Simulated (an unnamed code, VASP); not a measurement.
# Sb2O3 (antimony oxide glass): VASP beside the unnamed code, part 2 of 3

Aim: how closely do two programs agree when they are given the same cell, functional and k mesh? Of the first pair: The structure shown is the start of the unnamed-code relaxation below; VASP solves that cell, so the two are compared at the walk's first step.

VASP 6.6.1 and the unnamed code.

So far: Set-up; the unnamed code: relaxation, PBE.

**3. VASP: single point, PBE, start cell, pair 1**

Level of this step: PBE; plane waves and PAW (Sb, O) (VASP).

The same cell, functional, mesh and smearing now go to VASP, with its own data sets.

Lines of VASP's logs that name or quote its potential files are left out.

INCAR reads:

```
SYSTEM = Sb2O3
PREC = Accurate
ENCUT = 520
EDIFF = 1E-06
NELM = 120
ISMEAR = -1
SIGMA = 0.05
LREAL = Auto
ALGO = Normal
GGA = PE
NBANDS = 176
LORBIT = 11
LWAVE = .FALSE.
LCHARG = .FALSE.
ISIF = 2
LASPH = .TRUE.
GGA_COMPAT = .FALSE.
EFERMI = MIDGAP
NCORE = 2
```

POSCAR reads:

```
Sb2O3
1.0
    9.8599000000      0.0000000000      0.0000000000
    0.0000000000      9.8599000000      0.0000000000
    0.0000000000      0.0000000000      9.8599000000
Sb O
20 30
Direct
    0.2781671214      0.2475785758      0.9817138105
    0.4107952413      0.8587713871      0.1004066978
    0.3899735291      0.9575857767      0.7180701630
    0.1728516516      0.4813841925      0.4527936389
    0.4406231301      0.3493950243      0.6747837199
    0.7522895770      0.3960993519      0.8776255337
    0.6203815455      0.1549407195      0.0772421627
    0.9800910760      0.2605705940      0.1002444244
    0.8092374162      0.5279059625      0.5130072313
    0.7406971673      0.8111948397      0.7909715109
    0.3184819319      0.0429821803      0.4124179758
    0.0138236696      0.1003965557      0.7985273684
    0.2278522095      0.6013245570      0.8826357265
    0.0708019351      0.7719956592      0.6114362215
    0.6284140813      0.9244617085      0.3957443787
    0.8212760779      0.8858913376      0.1265834339
    0.7168835384      0.5558372803      0.1884400450
    0.1011065021      0.7613870323      0.2861895151
    0.8402316454      0.2161888052      0.5023073256
    0.4144058256      0.4855424497      0.2071014919
    0.2205194779      0.9430217345      0.6178967332
    0.5526323796      0.7601091289      0.2353269303
    0.5398229191      0.9869876976      0.0113388574
    0.6285256443      0.2305094372      0.8882950131
    0.7768537206      0.7682633698      0.9740261057
    0.2423858254      0.9004046694      0.2865039199
    0.0200914817      0.8479193501      0.1195042546
    0.3620827797      0.4184626619      0.8663982393
    0.9926165580      0.8528281220      0.4394263634
    0.3400237325      0.7648454852      0.8381829430
    0.9234880678      0.2695260601      0.8857696326
    0.5940323938      0.4785849755      0.3329039848
    0.4777228978      0.0123327823      0.2814024483
    0.0137121066      0.5454416373      0.5611821621
    0.8117019442      0.3988580006      0.0844633313
    0.3796488808      0.1605594377      0.6583636751
    0.3682795972      0.2851854481      0.1584397408
    0.7590847777      0.3603281981      0.6221564113
    0.4677633647      0.9383056623      0.5267599063
    0.7978478484      0.6390937028      0.7011835820
    0.9027982028      0.9328796438      0.7669448980
    0.8020771002      0.0712786134      0.0392803172
    0.5669631538      0.5157658800      0.0662988468
    0.2522743638      0.4072353675      0.6209393604
    0.6804632907      0.1197476648      0.4452986339
    0.2904086248      0.6273491618      0.0735605838
    0.2163105102      0.6826438402      0.5009989959
    0.8833456729      0.3791214921      0.3796083125
    0.0877189424      0.0994837676      0.9906692766
    0.1293826509      0.3684114443      0.0328502317
```

KPOINTS reads:

```
Automatic mesh
0
Gamma
1 1 1
0 0 0
```

PAW data sets: Sb and O (PBE family, release 64).

The run is started by

```
mpirun -np 8 vasp_gam
```

Numbers of over 12 decimals in the logs are rounded to 6 here.

Output:

```text
[banner, memory and clock lines left out]
running    8 mpi-ranks, on    1 nodes
[...]
LDA part: xc-table for (Slater+PW92), standard interpolation
 POSCAR, INCAR and KPOINTS ok, starting setup
[...]
entering main loop
       N       E                     dE             d eps       ncg     rms          rms(c)
DAV:   1     0.325810353567E+04    0.32581E+04   -0.13651E+05   360   0.147E+03
DAV:   2     0.105993178600E+03   -0.31521E+04   -0.30230E+04   448   0.320E+02
DAV:   3    -0.333313447871E+03   -0.43931E+03   -0.43300E+03   400   0.144E+02
DAV:   4    -0.347732502401E+03   -0.14419E+02   -0.14258E+02   424   0.269E+01
[...]
DAV:  16    -0.287670038420E+03   -0.29879E-04   -0.60327E-05   432   0.236E-02    0.155E-02
DAV:  17    -0.287670039694E+03   -0.12734E-05   -0.13937E-05   472   0.127E-02    0.837E-03
DAV:  18    -0.287670040349E+03   -0.65568E-06   -0.77751E-06   392   0.768E-03
   1 F= -.28767004E+03 E0= -.28767004E+03  d E =-.142012E-07
```

Parts of OUTCAR (step 3):

```text
  Total       22.5462833      6.8419843     13.7623966      0.9399421     -4.6285203     -2.0004960
  in kB       37.6849559     11.4360258     23.0031399      1.5710651     -7.7363342     -3.3437265
  external PRESSURE =      24.0413739 kB  Pullay stress =       0.0000000 kB

 POSITION                                       TOTAL-FORCE (eV/Angst)
 -----------------------------------------------------------------------------------
      2.74270      2.44110      9.67960         1.432702     -0.371963     -0.869291
      4.05040      8.46740      0.99000         0.484039     -0.958641      1.606091
      3.84510      9.44170      7.08010         0.848941     -0.443786      1.835084
      1.70430      4.74640      4.46450        -0.023882      0.726417      0.615706
      4.34450      3.44500      6.65330        -0.914548      0.060521      0.663023
      7.41750      3.90550      8.65330        -0.307244     -0.443094     -0.411205
      6.11690      1.52770      0.76160        -0.404537      0.736305      0.586244
      9.66360      2.56920      0.98840        -1.314768     -1.487148      0.442396
      7.97900      5.20510      5.05820        -0.101706      1.583714     -0.098209
      7.30320      7.99830      7.79890        -1.172071      0.237160     -2.560103
      3.14020      0.42380      4.06640        -0.403858      0.127140      0.102642
      0.13630      0.98990      7.87340         0.324217      0.100194      0.154393
      2.24660      5.92900      8.70270         1.049232      0.382848      0.654777
      0.69810      7.61180      6.02870         0.332431      0.090836      0.358457
[...]
-----------------------------------------------------------------------------------
    total drift:                                0.006350      0.009434     -0.000811

  FREE ENERGIE OF THE ION-ELECTRON SYSTEM (eV)
  ---------------------------------------------------
  free  energy   TOTEN  =      -287.6700403493 eV

  energy  without entropy=     -287.6700403351  energy(sigma->0) =     -287.67004034

[... 3 further parts left out ...]
[key lines of the parts left out:]
E-fermi :   4.7288
```

The run ends at a pressure of 2.40 GPa, with forces up to 2.8 eV/Å.

**4. Comparison**

Known differences besides the potentials themselves: the data sets hold 480 valence electrons in the unnamed code (on its default PAW (the set named soft_2) files) and 280 in VASP; the cutoff is 420 eV in the unnamed code and 520 eV in VASP (PREC = Accurate, projectors in real space). Total energies have different zeros and are not compared.

Forces on 7 of the 50 atoms, those with the largest forces and the largest differences (eV/Å; atoms numbered as in POSCAR):

| atom | unnamed code x, y, z | VASP x, y, z |
| --- | --- | --- |
| Sb1 | 1.385, -0.307, -0.779 | 1.433, -0.372, -0.869 |
| Sb2 | 0.530, -0.920, 1.554 | 0.484, -0.959, 1.606 |
| Sb3 | 0.773, -0.447, 1.766 | 0.849, -0.444, 1.835 |
| Sb8 | -1.204, -1.402, 0.452 | -1.315, -1.487, 0.442 |
| Sb10 | -1.092, 0.171, -2.393 | -1.172, 0.237, -2.560 |
| Sb17 | -0.130, 1.038, 1.707 | -0.034, 1.088, 1.763 |
| O25 | 0.295, -0.902, 1.210 | 0.328, -0.974, 1.325 |

The forces differ by 45 meV/Å r.m.s., which is 6.6 % of the r.m.s. force of 0.680 eV/Å (both taken over all components).

**5. The unnamed code: dynamics, PBE**

One frame of this run of dynamics is then solved in both programs, so the motion causes no difference.

The structure compared here is frame 183 of the unnamed code's trajectory.

input.yaml reads:

```yaml
crystal:
  lattice:
    - [9.8599, 0.0, 0.0]
    - [0.0, 9.8599, 0.0]
    - [0.0, 0.0, 9.8599]
  atoms:
    - { symbol: Sb, position: [0.14312, 0.21412, 0.86422] }
    - { symbol: Sb, position: [0.55268, 0.04661, 0.31287] }
    - { symbol: Sb, position: [0.48497, 0.11862, 0.81955] }
    - { symbol: Sb, position: [0.17035, 0.34499, 0.51214] }
    - { symbol: Sb, position: [0.48727, 0.52239, 0.74535] }
    - { symbol: Sb, position: [0.96753, 0.37708, 0.7098] }
    - { symbol: Sb, position: [0.67027, 0.26327, 0.99493] }
    - { symbol: Sb, position: [0.98494, 0.28619, 0.30381] }
    - { symbol: Sb, position: [0.93668, 0.6756, 0.48599] }
    - { symbol: Sb, position: [0.72646, 0.00132, 0.72387] }
    - { symbol: Sb, position: [0.27716, 0.10073, 0.62532] }
    - { symbol: Sb, position: [0.99653, 0.07114, 0.66539] }
    - { symbol: Sb, position: [0.34327, 0.76715, 0.76964] }
    - { symbol: Sb, position: [0.14649, 0.8448, 0.57864] }
    - { symbol: Sb, position: [0.69294, 0.81415, 0.42914] }
    - { symbol: Sb, position: [0.74632, 0.93173, 0.10489] }
    - { symbol: Sb, position: [0.76891, 0.47144, 0.3792] }
    - { symbol: Sb, position: [0.15288, 0.70357, 0.29383] }
    - { symbol: Sb, position: [0.80486, 0.23058, 0.52729] }
    - { symbol: Sb, position: [0.40436, 0.59175, 0.21974] }
    - { symbol: O, position: [0.13605, 0.73437, 0.77557] }
    - { symbol: O, position: [0.55591, 0.88939, 0.17686] }
    - { symbol: O, position: [0.84663, 0.16104, 0.94965] }
    - { symbol: O, position: [0.6377, 0.58732, 0.95477] }
    - { symbol: O, position: [0.80169, 0.74505, 0.03181] }
    - { symbol: O, position: [0.36929, 0.08489, 0.19353] }
    - { symbol: O, position: [0.21387, 0.85864, 0.12675] }
    - { symbol: O, position: [0.28333, 0.50466, 0.84428] }
    - { symbol: O, position: [0.96394, 0.70277, 0.20707] }
    - { symbol: O, position: [0.55582, 0.72508, 0.06432] }
    - { symbol: O, position: [0.70306, 0.39866, 0.59523] }
    - { symbol: O, position: [0.66581, 0.6412, 0.5413] }
    - { symbol: O, position: [0.52242, 0.2617, 0.4641] }
    - { symbol: O, position: [0.12069, 0.53802, 0.57132] }
    - { symbol: O, position: [0.79808, 0.42442, 0.02526] }
    - { symbol: O, position: [0.62764, 0.26462, 0.77771] }
    - { symbol: O, position: [0.39976, 0.36715, 0.91652] }
    - { symbol: O, position: [0.36986, 0.35257, 0.38568] }
    - { symbol: O, position: [0.46835, 0.05857, 0.55534] }
    - { symbol: O, position: [0.9186, 0.57579, 0.74655] }
    - { symbol: O, position: [0.94714, 0.84212, 0.74401] }
    - { symbol: O, position: [0.81852, 0.81831, 0.26349] }
    - { symbol: O, position: [0.49317, 0.34146, 0.23611] }
    - { symbol: O, position: [0.52086, 0.34735, 0.6383] }
    - { symbol: O, position: [0.64615, 0.10147, 0.4903] }
    - { symbol: O, position: [0.36175, 0.72767, 0.06792] }
    - { symbol: O, position: [0.17834, 0.51754, 0.38312] }
    - { symbol: O, position: [0.68247, 0.33228, 0.19409] }
    - { symbol: O, position: [0.92184, 0.23591, 0.1122] }
    - { symbol: O, position: [0.27278, 0.3391, 0.21667] }
kpoints:
  mp_grid: { grid: [1, 1, 1] }
hamiltonian:
  xc: pbe
scf:
  occupations: { method: fermi_dirac, width: 0.05 }
output:
  forces: true
basis:
  ecutwfc: "300 eV"
md:
  timestep: 2.5
  n_steps: 550
  ensemble: nvt_langevin
  temperature: 1800
  initial_velocities: maxwell_boltzmann
  seed: 5
  temperature_schedule:
    - { n_steps: 137, end_temperature: 1800 }
    - { n_steps: 137, end_temperature: 990 }
    - { n_steps: 175, end_temperature: 300 }
    - { n_steps: 100, end_temperature: 300 }
```

The run is started by

```
dft run input.yaml --threads 4 --pin off --max-ram 15360MiB --backend cpu --events-out ev --progress --plain --runs-dir out
```

Output:

```text
Warning: md: disabling space-group detection — thermal motion breaks the input geometry's symmetry, so no spatial operation reduces the k-mesh or symmetrises the density; time reversal is kept, so that k and −k are solved as one point where they differ and the mesh holds both, and exact exchange and, on two spinor components, a DFT+U term hold to it where the run has them: on two components no moment then forms, and  [...]
[...]
atom   8  Sb    -1.24391405    -1.40669573     0.37038749
[...]
atom  47  O      0.99928537    -0.67325373    -0.68883360
  atom  48  O     -0.21917559    -1.33283454     0.38625700
  atom  49  O     -0.11977139    -0.01503471    -0.48096093
  atom  50  O      0.54289128     1.35115707    -0.10080524
  max |Σ_I F_I| component: 2.44e-5 eV/Å
--- MD trajectory: 550 steps, t = 0.0 → 1375.0 fs ---
  final state: T = 251.2 K   F+E_penalty+E_count = -146675.98433482 eV   E_kin = 1.623729 eV
[key lines of the parts left out:]
SCF converged after 10 iterations
Free energy (F): -146675.984335 eV
Fermi energy:    7.227299 eV
```

Run time: 40 min. Hardware: 4 threads of Arm Neoverse V1, shared host; peak memory 0.86 GiB.

**6. VASP: single point, PBE, pair 2**

The same cell, functional, mesh and smearing now go to VASP, with its own data sets.

INCAR is that of step 3.

POSCAR reads:

```
Sb2O3
1.0
    9.8599000000      0.0000000000      0.0000000000
    0.0000000000      9.8599000000      0.0000000000
    0.0000000000      0.0000000000      9.8599000000
Sb O
20 30
Direct
    0.2574671143      0.3073864846      0.9249383868
    0.4623880567      0.9048063368      0.1310256696
    0.3367884056      0.0044118095      0.8016207061
    0.2067363766      0.4699236301      0.4673678232
    0.5346910212      0.3813020416      0.6931916145
    0.8467327255      0.4352376799      0.8322193937
    0.6608687715      0.2133084514      0.0765423584
    0.9773324273      0.2406718121      0.1556709500
    0.8181827402      0.5628454650      0.5354415359
    0.6811428108      0.9071390176      0.8178277670
    0.3815150255      0.0689865009      0.4396494893
    0.9870181239      0.0918366312      0.7612957535
    0.2719703040      0.6897027353      0.9077881114
    0.1025872473      0.7716812544      0.6084848731
    0.6349455877      0.8847047130      0.4455521861
    0.8624732502      0.8735991237      0.1345449751
    0.6841955801      0.5582308137      0.2419294313
    0.1112587349      0.7793588170      0.2806925020
    0.8085984645      0.2164017891      0.4662724774
    0.3795373178      0.4974391221      0.1658637512
    0.2019290256      0.9265104109      0.6765281595
    0.5667907382      0.7858598972      0.2590999909
    0.6721569184      0.0910049798      0.9010030528
    0.6504325602      0.3327417114      0.8547449771
    0.7004837777      0.8077668131      0.0105072060
    0.2834612927      0.9096542561      0.2425785251
    0.0506090325      0.8622399821      0.0962687248
    0.3440704267      0.5213744561      0.9038124119
    0.0590066836      0.8869461151      0.4587977566
    0.3981074859      0.8057992475      0.8142577511
    0.8263674074      0.2008032536      0.6986277751
    0.5295794075      0.5539914198      0.3897909715
    0.5550766235      0.0695747421      0.3356626335
    0.0033671741      0.4686051583      0.5802797189
    0.8553129342      0.3688678384      0.0591588150
    0.4567693384      0.1227192974      0.6384750352
    0.4126106756      0.2889481638      0.0763395166
    0.6891753466      0.3811600523      0.5677846631
    0.4377224921      0.9109017333      0.4902990903
    0.7709611659      0.6060507713      0.7423807544
    0.9059219668      0.9355875820      0.8474528139
    0.8302011177      0.1032363411      0.1497986795
    0.5656243978      0.5180579925      0.0831144332
    0.3031775170      0.4191218978      0.6289921804
    0.7630706194      0.0341687035      0.5166888102
    0.3766163957      0.7420663496      0.0686315277
    0.2522642217      0.6874106228      0.4825708171
    0.7296220043      0.2985222974      0.2852158744
    0.0459132446      0.1798192679      0.9380419680
    0.1982271625      0.3978742178      0.0778405461
```

KPOINTS is that of step 3.

The run is started by

```
mpirun -np 8 vasp_gam
```

Output:

```text
[... set-up lines as in an earlier step ...]
 entering main loop
       N       E                     dE             d eps       ncg     rms          rms(c)
DAV:   1     0.322423745614E+04    0.32242E+04   -0.13624E+05   360   0.147E+03
DAV:   2     0.989939226421E+02   -0.31252E+04   -0.29850E+04   456   0.318E+02
DAV:   3    -0.326287094088E+03   -0.42528E+03   -0.41874E+03   400   0.143E+02
DAV:   4    -0.340813540680E+03   -0.14526E+02   -0.14336E+02   432   0.271E+01
[...]
DAV:  18    -0.275169178779E+03   -0.36201E-05   -0.19936E-05   400   0.131E-02    0.551E-03
DAV:  19    -0.275169180100E+03   -0.13211E-05   -0.41224E-06   376   0.577E-03    0.348E-03
DAV:  20    -0.275169180421E+03   -0.32109E-06   -0.11293E-06   232   0.332E-03
   1 F= -.27516918E+03 E0= -.27516868E+03  d E =-.100400E-02
```

Hardware: 8 MPI ranks of Intel Xeon Platinum 8259CL at 2.50GHz (Skylake/Cascade Lake), shared host.

From OUTCAR (step 6):

```text
  Total        2.9751799     15.3042863     -0.4022626    -17.1510451     -6.0840514      0.2054515
  in kB        4.9728605     25.5803294     -0.6723614    -28.6670921    -10.1691799      0.3434017
  external PRESSURE =       9.9602762 kB  Pullay stress =       0.0000000 kB

 POSITION                                       TOTAL-FORCE (eV/Angst)
 -----------------------------------------------------------------------------------
      2.53860      3.03080      9.11980         2.023164     -0.268479     -0.680016
      4.55910      8.92130      1.29190         0.107472      0.529537      1.553780
      3.32070      0.04350      7.90390         1.173907     -0.056958     -1.871552
      2.03840      4.63340      4.60820         0.077415      0.848367      1.654823
      5.27200      3.75960      6.83480        -1.763595     -0.895197      0.752219
      8.34870      4.29140      8.20560        -0.753806     -2.468934      0.664825
      6.51610      2.10320      0.75470        -1.306500      1.184339     -0.487394
      9.63640      2.37300      1.53490         0.915574      0.924851     -1.396458
      8.06720      5.54960      5.27940         0.053579     -0.685360      1.666679
      6.71600      8.94430      8.06370         2.249763      0.689086      1.936571
      3.76170      0.68020      4.33490        -3.191793      7.656784     -2.140081
      9.73190      0.90550      7.50630         0.035009      1.300319     -0.557703
      2.68160      6.80040      8.95070        -3.440207      2.794439      0.089792
      1.01150      7.60870      5.99960         0.823853     -1.501579      0.493695
[...]
-----------------------------------------------------------------------------------
    total drift:                                0.010811     -0.007900      0.002428

  FREE ENERGIE OF THE ION-ELECTRON SYSTEM (eV)
  ---------------------------------------------------
  free  energy   TOTEN  =      -275.1691804212 eV

  energy  without entropy=     -275.1681764186  energy(sigma->0) =     -275.16867842

[... 2 parts as in an earlier step ...]

[... 1 further part left out ...]
[key lines of the parts left out:]
E-fermi :   4.5578
```

The run ends at a pressure of 1.00 GPa, with forces up to 9.2 eV/Å.

**7. Comparison**

What differs besides the data sets and the points named for the pairs above, as far as they apply: the data sets hold 480 valence electrons in the unnamed code (on its default PAW (the set named soft_2) files) and 280 in VASP; the cutoff is 300 eV in the unnamed code and 520 eV in VASP (PREC = Accurate, projectors in real space); the unnamed code's log warns that its cutoff lies below the recommended one. Total energies have different zeros and are not compared.

Forces on 7 of the 50 atoms, those with the largest forces and the largest differences (eV/Å; atoms numbered as in POSCAR):

| atom | unnamed code x, y, z | VASP x, y, z |
| --- | --- | --- |
| Sb11 | -2.908, 7.097, -1.978 | -3.192, 7.657, -2.140 |
| Sb13 | -3.216, 2.603, 0.070 | -3.440, 2.794, 0.090 |
| Sb16 | -3.663, 1.111, -0.603 | -3.796, 1.165, -0.510 |
| Sb18 | 3.439, 0.973, 0.799 | 3.451, 0.907, 0.822 |
| O28 | 2.046, -3.694, 0.179 | 2.177, -3.999, 0.149 |
| O39 | 2.325, -7.682, 3.099 | 2.494, -8.217, 3.228 |
| O50 | -3.445, 1.563, 2.142 | -3.463, 1.597, 2.288 |

The forces differ by 99 meV/Å r.m.s., which is 6.0 % of the r.m.s. force of 1.653 eV/Å (both taken over all components).

**8. The unnamed code: dynamics, PBE**

One frame of this run of dynamics is then solved in both programs, so the motion causes no difference.

The structure compared here is frame 367 of the unnamed code's trajectory.

This is the run of step 5 again, met here at its other cell.

(Part 2 of 3 ends here.)

[Lines on the potential files, build, host, timing and source positions are cut from VASP's logs without a mark.]

[Logs are printed without paths, hosts, clocks, repeated set-up lines and the standing remarks that a program may print on its own settings, such as how far it seeks lower states.]

[Hosts, paths, dates, database ids (printed as entryN), source tags and the programs' standing remarks are cut or masked in the printed files.]

[VASP runs that did not converge can be left out without a line of their own.]
